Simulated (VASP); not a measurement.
Consider the following.

```yaml
crystal:
  lattice:
    - [4.23476, 0.00000, 0.00000]
    - [-2.11738, 3.66741, 0.00000]
    - [0.00000, 0.00000, 25.19692]
  atoms:
    - { symbol: V, position: [0.33333, 0.66667, 0.32451] }
    - { symbol: V, position: [0.00000, 0.00000, 0.35066] }
    - { symbol: V, position: [0.66667, 0.33333, 0.37789] }
    - { symbol: V, position: [0.33333, 0.66667, 0.41586] }
    - { symbol: V, position: [0.00000, 0.00000, 0.44911] }
    - { symbol: V, position: [0.66667, 0.33333, 0.48299] }
    - { symbol: V, position: [0.33333, 0.66667, 0.51701] }
    - { symbol: V, position: [0.00000, 0.00000, 0.55089] }
    - { symbol: V, position: [0.66667, 0.33333, 0.58414] }
    - { symbol: V, position: [0.33333, 0.66667, 0.62211] }
    - { symbol: V, position: [0.00000, 0.00000, 0.64934] }
    - { symbol: V, position: [0.66667, 0.33333, 0.67549] }
```

Method: PBE GGA, VASP's PBE PAW potentials (set 64) (plane waves; VASP). Numerical set-up: PREC = Normal, 400 eV cut-off, 8×8×1 Γ-centred mesh, first-order Methfessel-Paxton smearing of 0.10 eV, potentials V_sv.

**Question.** Predict the energy per atom (σ→0), band gap (on the k-mesh) with the smallest direct gap where there is one.

**Answer.** 
- band gap (on the k-mesh) = none (metal, semimetal or under 0.01 eV)
- energy per atom (σ→0) = -825.4 kJ/mol of atoms

Total energies compare only between runs with the same potentials, cut-off and functional.

The cell is a thin slab with vacuum, built from V (bcc): (111) face. The run is not spin-polarised, so no magnetic state was tried.
